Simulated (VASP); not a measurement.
```
CELL_PARAMETERS angstrom
      0.00000     2.39079     2.39079
      2.39079     0.00000     2.39079
      2.39079     2.39079     0.00000
ATOMIC_POSITIONS crystal
  Lu 0.00000 0.00000 0.00000
  N  0.50000 0.50000 0.50000
```

Level of theory: PBEsol GGA, VASP's PBE PAW potentials (set 64) (plane waves; VASP). Settings: 400 eV cut-off, 8×8×8 Γ-centred mesh, Fermi-Dirac smearing of 0.050 eV, potentials Lu_3 N.

At this cut-off the stress carries a Pulay error, which pulls relaxed volumes low.

Q: Give the stress tensor in GPa (positive for a compressed cell).

A: 
```
-11.71    0.00    0.00
  0.00  -11.71    0.00
  0.00    0.00  -11.71
```
The pressure is its mean diagonal, -11.71 GPa.

The structure comes from a computed database's LuN entry (Fm-3m); how it stands against other phases isn't given here. The cell was not relaxed at this level.
